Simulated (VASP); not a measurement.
# BiRh (rocksalt type) (Fm-3m) in VASP: notebook

BiRh (rocksalt type) is run at these levels: PBEsol; tasks: single point.

Everything below comes from runs of VASP 6.6.1. Logs are shortened: lines on timing, memory, paths and dates and some standing lists are left out, and cuts for length are marked.

## (1) The cell of the first run

It takes space group Fm-3m (No. 225, cubic). The conventional cell has a = 4.772 Å, b = 4.772 Å, c = 4.772 Å, α = 90.00°, β = 90.00°, γ = 90.00°. Rh (site symmetry m-3m) has 6 Bi at 2.39 Å within 3.2 Å. Within 3.2 Å of Bi (site symmetry m-3m) lie 6 Rh at 2.39 Å.

## (2) Single point, PBEsol (13.58 Å³/atom)

File INCAR:

```
  PREC = Accurate
  ENCUT = 520
  EDIFF = 1E-6
  ISMEAR = -1
  SIGMA = 0.08
  LREAL = F
  LASPH = T
  NELM = 60
  ALGO = Normal
  ISIF = 2
  LWAVE = F
  LCHARG = F
  GGA = PS
  NBANDS = 22
```

File KPOINTS:

```
regular mesh
0
Gamma
  12 12 12
```

File POSCAR:

```
BiRh
1.0
    0.0000000000      2.3858671196      2.3858671196
    2.3858671196      0.0000000000      2.3858671196
    2.3858671196      2.3858671196      0.0000000000
Rh Bi
1 1
Direct
    0.0000000000      0.0000000000      0.0000000000
    0.5000000000      0.5000000000      0.5000000000
```

Potentials or basis: VASP PAW PBE potentials, release 64 (Rh_pv, Bi_d).

On the command line:

```sh
> cat potpaw_PBE.64/Rh_pv/POTCAR potpaw_PBE.64/Bi_d/POTCAR > POTCAR
> mpirun -np 1 vasp_std > vasp.out
```

OUTCAR:

```text
PREC = Accurate
   ENCUT = 520
   EDIFF = 1E-6
   ISMEAR = -1
   LREAL = F
   LASPH = T
   NELM = 60
   ISIF = 2
   GGA = PS

 ion  position               nearest neighbor table
   1  0.000  0.000  0.000-   2 2.39   2 2.39   2 2.39   2 2.39   2 2.39   2 2.39
   2  0.500  0.500  0.500-   1 2.39   1 2.39   1 2.39   1 2.39   1 2.39   1 2.39

  LATTYP: Found a face centered cubic cell.
 ALAT       =     4.7717342392

  Lattice vectors:

 A1 = (   0.0000000000,   2.3858671196,   2.3858671196)
 A2 = (   2.3858671196,   0.0000000000,   2.3858671196)
 A3 = (   2.3858671196,   2.3858671196,   0.0000000000)

Analysis of symmetry for initial positions (statically):
=====================================================================
 Subroutine PRICEL returns:
 Original cell was already a primitive cell.

 Routine SETGRP: Setting up the symmetry group for a
 face centered cubic supercell.

 Subroutine GETGRP returns: Found 48 space group operations
 (whereof 48 operations were pure point group operations)
 out of a pool of 48 trial point group operations.

The static configuration has the point symmetry O_h .

Analysis of symmetry for dynamics (positions and initial velocities):
=====================================================================
 Subroutine PRICEL returns:
 Original cell was already a primitive cell.

 Routine SETGRP: Setting up the symmetry group for a
 face centered cubic supercell.

 Subroutine GETGRP returns: Found 48 space group operations
 (whereof 48 operations were pure point group operations)
 out of a pool of 48 trial point group operations.

The dynamic configuration has the point symmetry O_h .

 Subroutine INISYM returns: Found 48 space group operations
 (whereof 48 operations are pure point group operations),
 and found     1 'primitive' translations

----------------------------------------------------------------------------------------

                                     Primitive cell

  volume of cell :      27.1624

  direct lattice vectors                    reciprocal lattice vectors
     0.000000000  2.385867120  2.385867120    -0.209567413  0.209567413  0.209567413
     2.385867120  0.000000000  2.385867120     0.209567413 -0.209567413  0.209567413
     2.385867120  2.385867120  0.000000000     0.209567413  0.209567413 -0.209567413

  length of vectors
     3.374125639  3.374125639  3.374125639     0.362981407  0.362981407  0.362981407

  position of ions in fractional coordinates (direct lattice)
     0.000000000  0.000000000  0.000000000
     0.500000000  0.500000000  0.500000000

  ion indices of the primitive-cell ions
   primitive index   ion index
                 1           1
                 2           2

----------------------------------------------------------------------------------------

 KPOINTS: regular mesh

Automatic generation of k-mesh.
 Grid dimensions read from file:
 generate k-points for:   12   12   12

 Generating k-lattice:

  Cartesian coordinates                     Fractional coordinates (reciprocal lattice)
    -0.017463951  0.017463951  0.017463951     0.083333333  0.000000000  0.000000000
     0.017463951 -0.017463951  0.017463951     0.000000000  0.083333333  0.000000000
     0.017463951  0.017463951 -0.017463951     0.000000000  0.000000000  0.083333333

  Length of vectors
     0.030248451  0.030248451  0.030248451

  Shift w.r.t. Gamma in fractional coordinates (k-lattice)
     0.000000000  0.000000000  0.000000000

 Subroutine IBZKPT returns following result:
 ===========================================

 Found     72 irreducible k-points:

 Following reciprocal coordinates:
            Coordinates               Weight
  0.000000  0.000000  0.000000      1.000000
  0.083333  0.000000  0.000000      8.000000
  0.166667  0.000000  0.000000      8.000000
  0.250000  0.000000  0.000000      8.000000
  0.333333  0.000000  0.000000      8.000000
  0.416667  0.000000  0.000000      8.000000
[... 16 lines left out ...]
  0.500000  0.166667  0.000000     24.000000
 -0.416667  0.166667  0.000000     24.000000
 [... further k-points ...]
   k-points           NKPTS =     72   k-points in BZ     NKDIM =     72   number of bands    NBANDS=     22
   number of dos      NEDOS =    301   number of ions     NIONS =      2
   total plane-waves  NPLWV =  21952
   dimension x,y,z NGX =    28 NGY =   28 NGZ =   28
   dimension x,y,z NGXF=    56 NGYF=   56 NGZF=   56
   ions per type =               1   1
   NGX,Y,Z   is equivalent  to a cutoff of  13.80, 13.80, 13.80 a.u.
   NGXF,Y,Z  is equivalent  to a cutoff of  27.59, 27.59, 27.59 a.u.
 SYSTEM =  unknown system
   PREC   = accura    normal or accurate (medium, high low for compatibility)
   ISTART =      0    job   : 0-new  1-cont  2-samecut
   ICHARG =      2    charge: 1-file 2-atom 10-const
   ISPIN  =      1    spin polarized calculation?
   LNONCOLLINEAR =      F non collinear calculations
   LSORBIT =      F    spin-orbit coupling
   LASPH  =      T    aspherical Exc in radial PAW
   ENCUT  =  520.0 eV  38.22 Ry    6.18 a.u.   6.27  6.27  6.27*2*pi/ulx,y,z
   NELM   =     60;   NELMIN=  2; NELMDL= -5     # of ELM steps
   EDIFF  = 0.1E-05   stopping-criterion for ELM
   LREAL  =      F    real-space projection
   EDIFFG = 0.1E-04   stopping-criterion for IOM
   NSW    =      0    number of steps for IOM
   IBRION =     -1    ionic relax: 0-MD 1-quasi-New 2-CG
   NFREE  =      0    steps in history (QN), initial steepest desc. (CG)
   ISIF   =      2    stress and relaxation
   ISYM   =      2    0-nonsym 1-usesym 2-fastsym
   POTIM  = 0.5000    time-step for ionic-motion
   TEBEG  =    0.0;   TEEND  =   0.0 temperature during run
   PSTRESS=    0.0 pullay stress
   NELECT =      30.0000    total number of electrons
   NUPDOWN=      -1.0000    fix difference up-down
   EMIN   =  10.00;   EMAX   =-10.00  energy-range for DOS
   EFERMI =   0.00;   METHOD = LEGACY
   ISMEAR =    -1;   SIGMA  =   0.08  broadening in eV -4-tet -1-fermi 0-gaus
   EFERMI_NEDOS =   21; number of points for ismear=-14 and -15
   IALGO  =     38    algorithm
   IMIX   =      4    mixing-type and parameters
     AMIX     =   0.40;   BMIX     =  1.00
     AMIX_MAG =   1.60;   BMIX_MAG =  1.00
  volume/ion in A,a.u.               =      13.58        91.65
  Fermi-wavevector in a.u.,A,eV,Ry     =   1.692228  3.197848 38.962150  2.863637
  Thomas-Fermi vector in A             =   2.773853
   LORBIT       =      0    0 simple, 1 ext, 2 COOP (PROOUT), +10 PAW based schemes
   GGA     = PS    functional components
   LHFCALC =     F    Hartree Fock is set to
   AEXX    =    0.0000 exact exchange contribution
   IVDW    =     0    specifies the selected vdW correction
   LEPSILON=     F    determine dielectric tensor
   LRPA    =     F    only Hartree local field effects (RPA)
 non-spin polarized calculation
  energy-cutoff  :      520.00
  volume of cell :       27.16
 maximum number of plane-waves:       751
 NGX is ok and might be reduce to    28
   NGX = 13   NGY = 13   NGZ = 13

 number of electron      30.0000002 magnetization

 Free energy of the ion-electron system (eV)
  ---------------------------------------------------
  ext. energy  EPLUGINS =         0.00000000
  ---------------------------------------------------
  free energy    TOTEN  =        -7.45929857 eV

  energy without entropy =       -7.43462625  energy(sigma->0) =       -7.44696241

 E-fermi :  18.0904     XC(G=0): -14.5337

 val. band max:       18.0467879737   @ k =  -0.3333   0.5000   0.1667
 cond. band min:      18.1022554507   @ k =  -0.2500   0.2500   0.0000
 fundamental gap:      0.0554674771
 Fermi energy:        18.0904246253

 k-point     1 :       0.0000    0.0000    0.0000
  band No.  band energies     occupation
      1     -29.5313      2.00000
      2     -29.5313      2.00000
      3     -29.5313      2.00000
      4      -6.6706      2.00000
      5      -6.6706      2.00000
      6      -6.4250      2.00000
[... 14 lines left out ...]
     21      30.5805      0.00000
     22      30.5805      0.00000

 k-point     2 :       0.0833    0.0000    0.0000
  band No.  band energies     occupation
      1     -29.5388      2.00000
      2     -29.5340      2.00000
      3     -29.5340      2.00000
      4      -6.6471      2.00000
      5      -6.6471      2.00000
      6      -6.4188      2.00000
[... 14 lines left out ...]
     21      30.2522      0.00000
     22      30.7548      0.00000

 k-point     3 :       0.1667    0.0000    0.0000
  band No.  band energies     occupation
      1     -29.5593      2.00000
      2     -29.5413      2.00000
      3     -29.5413      2.00000
      4      -6.5840      2.00000
      5      -6.5840      2.00000
      6      -6.4017      2.00000
[... 14 lines left out ...]
     21      29.4453      0.00000
     22      32.5814      0.00000

 k-point     4 :       0.2500    0.0000    0.0000
  band No.  band energies     occupation
      1     -29.5872      2.00000
      2     -29.5513      2.00000
      3     -29.5513      2.00000
      4      -6.5018      2.00000
      5      -6.5018      2.00000
      6      -6.3782      2.00000
[... 14 lines left out ...]
     21      28.4541      0.00000
     22      33.7336      0.00000

 k-point     5 :       0.3333    0.0000    0.0000
  band No.  band energies     occupation
      1     -29.6149      2.00000
      2     -29.5612      2.00000
      3     -29.5612      2.00000
      4      -6.4263      2.00000
      5      -6.4263      2.00000
      6      -6.3545      2.00000
[... 14 lines left out ...]
     21      28.2707      0.00000
     22      34.5117      0.00000

 k-point     6 :       0.4167    0.0000    0.0000
  band No.  band energies     occupation
      1     -29.6351      2.00000
      2     -29.5685      2.00000
      3     -29.5685      2.00000
      4      -6.3760      2.00000
      5      -6.3760      2.00000
      6      -6.3367      2.00000
[... 14 lines left out ...]
     21      29.1536      0.00000
     22      35.6547      0.00000

 k-point     7 :       0.5000    0.0000    0.0000
  band No.  band energies     occupation
      1     -29.6424      2.00000
      2     -29.5712      2.00000
      3     -29.5712      2.00000
      4      -6.3585      2.00000
      5      -6.3585      2.00000
      6      -6.3301      2.00000
[... 324 lines left out ...]
      6      -6.4690      2.00000
[... 14 lines left out ...]
     21      30.5137      0.00000
     22      33.1685      0.00000

 k-point    21 :       0.3333    0.1667    0.0000
  band No.  band energies     occupation
      1     -29.6045      2.00000
      2     -29.5589      2.00000
      3     -29.5544      2.00000
      4      -6.5277      2.00000
      5      -6.4595      2.00000
      6      -6.4179      2.00000
[... 14 lines left out ...]
     21      30.1863      0.00000
     22      32.8399      0.00000

 k-point    22 :       0.4167    0.1667    0.0000
  band No.  band energies     occupation
      1     -29.6187      2.00000
      2     -29.5703      2.00000
      3     -29.5630      2.00000
      4      -6.4492      2.00000
      5      -6.4310      2.00000
      6      -6.3717      2.00000
[... 14 lines left out ...]
     21      29.8363      0.00000
     22      32.4964      0.00000

 k-point    23 :       0.5000    0.1667    0.0000
  band No.  band energies     occupation
      1     -29.6278      2.00000
      2     -29.5771      2.00000
      3     -29.5697      2.00000
      4      -6.4182      2.00000
      5      -6.3789      2.00000
      6      -6.3307      2.00000
[... 14 lines left out ...]
     21      31.4935      0.00000
     22      32.3436      0.00000

 k-point    24 :      -0.4167    0.1667    0.0000
  band No.  band energies     occupation
      1     -29.6300      2.00000
      2     -29.5770      2.00000
      3     -29.5725      2.00000
      4      -6.4346      2.00000
      5      -6.3340      2.00000
      6      -6.3047      2.00000
[... 14 lines left out ...]
     21      32.1125      0.00000
     22      33.8589      0.00000

 [... further k-points ...]

------------------------ aborting loop because EDIFF is reached ----------------------------------------

  FORCE on cell =-STRESS in cart. coord.  units (eV):
  Direction    XX          YY          ZZ          XY          YZ          ZX
  --------------------------------------------------------------------------------------
  -------------------------------------------------------------------------------------
  Total       26.4263121     26.4263121     26.4263121     -0.0000000      0.0000000     -0.0000000
  in kB     1558.7569056   1558.7569056   1558.7569056     -0.0000000      0.0000000     -0.0000000
  external PRESSURE =    1558.7569056 kB  Pullay stress =       0.0000000 kB

 VOLUME and BASIS-vectors are now :
 -----------------------------------------------------------------------------
  energy-cutoff  :      520.00
  volume of cell :       27.16
      direct lattice vectors                 reciprocal lattice vectors
     0.000000000  2.385867120  2.385867120    -0.209567413  0.209567413  0.209567413
     2.385867120  0.000000000  2.385867120     0.209567413 -0.209567413  0.209567413
     2.385867120  2.385867120  0.000000000     0.209567413  0.209567413 -0.209567413

 POSITION                                       TOTAL-FORCE (eV/Angst)
 -----------------------------------------------------------------------------------
      0.00000      0.00000      0.00000        -0.000000      0.000000     -0.000000
      2.38587      2.38587      2.38587         0.000000     -0.000000      0.000000
 -----------------------------------------------------------------------------------
    total drift:                                0.000000      0.000000      0.000000

  FREE ENERGIE OF THE ION-ELECTRON SYSTEM (eV)
  ---------------------------------------------------
  free  energy   TOTEN  =        -7.4592985687 eV

  energy  without entropy=       -7.4346262507  energy(sigma->0) =       -7.44696241
```

Wall time 20 s (1 thread of Intel Xeon 6975P-C (Granite Rapids), shared host); peak memory 0.18 GiB.

Results:

```yaml
Free_energy: -7.4593 eV
Pressure: 155.9 GPa
Band_gap_on_the_k_mesh: zero (bands 15 and 16 overlap by 5.18 eV)
```

Caveat: the cell stands under pressure; the PAW data sets were made with another functional, which shifts forces and pressure a little; spin-orbit coupling is left out, which moves the levels of the heavy elements.

## (3) Single point, PBEsol (13.58 Å³/atom)

File INCAR:

```
SYSTEM = BiRh
PREC = Accurate
ENCUT = 520
EDIFF = 1E-6
ISMEAR = -1
SIGMA = 0.08
LREAL = .False.
LASPH = .True.
NELM = 80
ALGO = Normal
ISIF = 2
LWAVE = .False.
LCHARG = .False.
GGA = PS
NBANDS = 22
```

File KPOINTS:

```
regular mesh
0
Gamma
  12 12 12
  0 0 0
```

POSCAR is that of step 2.

Potentials or basis: VASP PAW PBE potentials, release 64 (Rh_pv, Bi_d).

On the command line:

```sh
> cat potpaw_PBE.64/Rh_pv/POTCAR potpaw_PBE.64/Bi_d/POTCAR > POTCAR
> mpirun -np 1 vasp_std > vasp.out
```

It took 19 s on 1 thread of Intel Xeon 6975P-C (Granite Rapids), shared host; peak memory 0.18 GiB.

It converged, with:

```yaml
Free_energy: -7.4593 eV
Pressure: 155.9 GPa
Band_gap_on_the_k_mesh: zero (bands 15 and 16 overlap by 5.18 eV)
```

Levels at points of the mesh, in eV from the Fermi level:
| k point | band 12 | band 13 | band 14 | band 15 | band 16 | band 17 | band 18 | band 19 |
| --- | --- | --- | --- | --- | --- | --- | --- | --- |
| (0.00, 0.00, 0.00) | -4.65 | -3.60 | -3.60 | 3.09 | 3.09 | 3.09 | 4.98 | 10.94 |
| (0.50, 0.00, 0.00) | -7.14 | -3.86 | -3.86 | -2.26 | 4.91 | 8.07 | 8.07 | 8.29 |
| (0.50, 0.50, 0.00) | -3.08 | -3.08 | -3.08 | -2.09 | -2.09 | 0.11 | 5.53 | 9.05 |

Caveat: the cell stands under pressure; the PAW data sets were made with another functional, which shifts forces and pressure a little; spin-orbit coupling is left out, which moves the levels of the heavy elements.

## (4) Single point, PBEsol (15.67 Å³/atom)

This run uses another cell than the first one, of 15.67 Å³/atom.

File INCAR:

```
ALGO     = Normal         # electronic algorithm
EDIFF    = 1E-7           # SCF threshold, eV
ENCUT    = 520            # plane-wave cutoff, eV
GGA      = PS             # functional
ISIF     = 2              # what is computed and relaxed
ISMEAR   = -1             # smearing method
LASPH    = T              # aspherical terms in the spheres
LCHARG   = F              # write CHGCAR
LREAL    = F              # projectors in reciprocal space
LWAVE    = F              # write WAVECAR
NBANDS   = 22             # bands
NELM     = 100            # most SCF steps
PREC     = Accurate       # precision mode
SIGMA    = 0.08           # smearing width, eV
```

File KPOINTS:

```
k-points
0
Gamma
  12 12 12
```

File POSCAR:

```
BiRh
1.0
    0.0000000000      2.5024316312      2.5024316312
    2.5024316312      0.0000000000      2.5024316312
    2.5024316312      2.5024316312      0.0000000000
Rh Bi
1 1
Direct
    0.0000000000      0.0000000000      0.0000000000
    0.5000000000      0.5000000000      0.5000000000
```

On the command line:

```sh
> cat potpaw_PBE.64/Rh_pv/POTCAR potpaw_PBE.64/Bi_d/POTCAR > POTCAR
> mpirun -np 1 vasp_std > vasp.out
```

It took 26 s on 1 thread of Intel Xeon 6975P-C (Granite Rapids), shared host; peak memory 0.19 GiB.

The run converged. Its results:

| Quantity | Value |
| --- | --- |
| Free energy | -10.3235 eV |
| Pressure | 72.8 GPa |
| Band gap on the k mesh | zero (bands 15 and 16 overlap by 4.37 eV) |

Levels at points of the mesh, in eV from the Fermi level:
```
           k point  band 13  band 14  band 15  band 16  band 17  band 18
(0.00, 0.00, 0.00)    -2.94    -2.94     2.76     2.76     2.76     6.16
(0.50, 0.00, 0.00)    -2.84    -2.84    -1.66     4.86     7.08     7.08
(0.50, 0.50, 0.00)    -2.24    -2.24    -1.61    -1.61     0.01     4.35
```

Caveat: the cell stands under pressure; the PAW data sets were made with another functional, which shifts forces and pressure a little; spin-orbit coupling is left out, which moves the levels of the heavy elements.

## (5) Single point, PBEsol (15.67 Å³/atom)

This run uses another cell than the first one, of 15.67 Å³/atom.

File INCAR:

```
SYSTEM = BiRh
PREC = Accurate ; ENCUT = 520
EDIFF = 1E-6 ; ISMEAR = -1
SIGMA = 0.08 ; LREAL = .FALSE.
LASPH = .TRUE. ; NELM = 60
ALGO = Normal ; ISIF = 2
LWAVE = .FALSE. ; LCHARG = .FALSE.
GGA = PS ; NBANDS = 22
```

File KPOINTS:

```
regular mesh
0
G
  12 12 12
  0 0 0
```

POSCAR is that of step 4.

On the command line:

```sh
> cat potpaw_PBE.64/Rh_pv/POTCAR potpaw_PBE.64/Bi_d/POTCAR > POTCAR
> mpirun -np 1 vasp_std > vasp.out
```

It took 22 s on 1 thread of Intel Xeon 6975P-C (Granite Rapids), shared host; peak memory 0.19 GiB.

The run converged. Its results:

| Property | Result |
| --- | --- |
| Free energy | -10.3235 eV |
| Pressure | 72.9 GPa |
| Band gap on the k mesh | zero (bands 15 and 16 overlap by 4.37 eV) |

Levels at points of the mesh, in eV from the Fermi level:
| k point | band 11 | band 12 | band 13 | band 14 | band 15 | band 16 | band 17 | band 18 | band 19 | band 20 |
| --- | --- | --- | --- | --- | --- | --- | --- | --- | --- | --- |
| (0.00, 0.00, 0.00) | -3.60 | -3.60 | -2.94 | -2.94 | 2.76 | 2.76 | 2.76 | 6.16 | 8.85 | 12.11 |
| (0.50, 0.00, 0.00) | -5.74 | -5.74 | -2.84 | -2.84 | -1.66 | 4.86 | 7.08 | 7.08 | 7.85 | 7.85 |
| (0.50, 0.50, 0.00) | -4.71 | -2.48 | -2.24 | -2.24 | -1.61 | -1.61 | 0.01 | 4.35 | 8.57 | 12.80 |

Caveat: the cell stands under pressure; the PAW data sets were made with another functional, which shifts forces and pressure a little; spin-orbit coupling is left out, which moves the levels of the heavy elements.

The gap in the log of VASP goes by the Fermi energy; the results here count the filled bands.